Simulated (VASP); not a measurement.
VASP runs on AlRu (space group Pm-3m) share one base input (PBE GGA, plane waves, VASP's PBE PAW potentials (set 64)) and change the settings named in each case.

**INCAR**
```
# general
SYSTEM  = AlRu
PREC    = Accurate
ENCUT   = 300
LREAL   = .False.
LASPH   = .True.

# electronic loop
EDIFF   = 1E-6
NELM    = 100
ALGO    = Normal
LMAXMIX = 4

# smearing
ISMEAR  = 0
SIGMA   = 0.05

# functional
GGA     = PE

# ions
ISIF    = 2

# output
LWAVE   = .False.
LCHARG  = .False.
```

**POSCAR**
```
AlRu
1
    2.9825000000     0.0000000000     0.0000000000
    0.0000000000     2.9825000000     0.0000000000
    0.0000000000     0.0000000000     2.9825000000
Al Ru
1 1
Direct
  0.0000000000   0.0000000000   0.0000000000
  0.5000000000   0.5000000000   0.5000000000
```

### KPOINTS
```
Regular mesh
0
Gamma
 11 11 11
```

POTCAR, in this order: Al Ru_pv (PBE.64 set). Program: vasp_std.

```tsv
change	E(σ→0) (eV/atom)	pressure (GPa)	−TS (eV)
base run	-7.1181	4.20	-0.0029
GGA = PS	-7.7548	…	…
GGA_COMPAT = .FALSE., LNONCOLLINEAR = .TRUE., LSORBIT = .TRUE., MAGMOM = 0.0 0.0 0.0 0.0 0.0 0.0, program vasp_ncl	-7.1850	…	…
KPOINTS 5×5×5 Γ-centred mesh	-7.0774	4.80	-0.0010
```

Question: Fill in the missing entries.

Answer: 
- GGA = PS, pressure (GPa): -1.66
- GGA = PS, −TS (eV): -0.0030
- GGA_COMPAT = .FALSE., LNONCOLLINEAR = .TRUE., LSORBIT = .TRUE., MAGMOM = 0.0 0.0 0.0 0.0 0.0 0.0, program vasp_ncl, pressure (GPa): 4.28
- GGA_COMPAT = .FALSE., LNONCOLLINEAR = .TRUE., LSORBIT = .TRUE., MAGMOM = 0.0 0.0 0.0 0.0 0.0 0.0, program vasp_ncl, −TS (eV): -0.0026

Energies of different potentials or functionals have different zeros.  At 300 eV the pressure can carry a Pulay error.

Left out are runs that ran out of time, are held back, or changed the cell or the kind of run, fixed moments of cells without a moment, rows past the twelfth, gaps on odd meshes, pressures of charged cells and columns that move by less than the noise.

The structure comes from a computed database's AlRu entry; how it stands against other phases isn't given here. The cell was not relaxed at this level.
